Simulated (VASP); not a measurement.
```
GeSe
1.0
   11.19215     0.00000     0.00000
    0.00000     3.81867     0.00000
    0.00000     0.00000     4.58927
Ge Se
4 4
Direct
  0.12870   0.25000   0.11996
  0.37130   0.75000   0.61996
  0.87130   0.75000   0.88004
  0.62870   0.25000   0.38004
  0.85061   0.25000   0.50997
  0.64939   0.75000   0.00997
  0.14939   0.75000   0.49003
  0.35061   0.25000   0.99003
```

These are r2SCAN meta-GGA, VASP's PBE PAW potentials (set 64) (plane waves; VASP) values and carry that method's errors. Numerical set-up: 400 eV cut-off, 3×7×6 Γ-centred mesh, tetrahedra with Blöchl corrections, potentials Ge_d Se.

Question: Give the energies of bands 34 to 47 at the high-symmetry points, in eV from the valence-band maximum.

Answer: 
```tsv
band	Γ	X	S	Y	Z	U	R	T
34	-2.97	-3.15	-2.43	-2.68	-2.08	-2.31	-3.98	-3.85
35	-1.97	-1.88	-2.43	-2.18	-1.68	-2.09	-3.98	-3.55
36	-1.91	-1.88	-2.43	-2.18	-1.68	-2.09	-3.98	-3.55
37	-1.51	-1.72	-1.57	-1.57	-0.90	-0.69	-1.44	-1.93
38	-0.98	-1.72	-1.57	-1.57	-0.90	-0.69	-1.44	-1.93
39	-0.81	-0.38	-1.57	-1.25	-0.37	-0.43	-1.44	-1.41
40	0.00	-0.38	-1.57	-1.25	-0.37	-0.43	-1.44	-1.41
41	1.13	2.42	1.82	1.43	1.68	1.71	2.98	3.19
42	2.72	2.42	1.82	1.43	1.68	1.71	2.98	3.19
43	2.85	2.68	1.82	1.70	2.37	2.23	2.98	3.42
44	2.94	2.68	1.82	1.70	2.37	2.23	2.98	3.42
45	3.19	3.51	2.55	2.40	2.82	3.00	4.91	4.99
46	3.27	3.51	2.55	2.40	2.82	3.00	4.91	4.99
47	3.79	3.99	2.55	2.79	2.94	3.74	4.91	5.16
```

The gap is direct, 1.13 eV, from the valence maximum at Γ to the conduction minimum at Γ.

The structure was generated: GeSe was put into the GeS type (Pnma), which need not be its known phase. It was relaxed first.
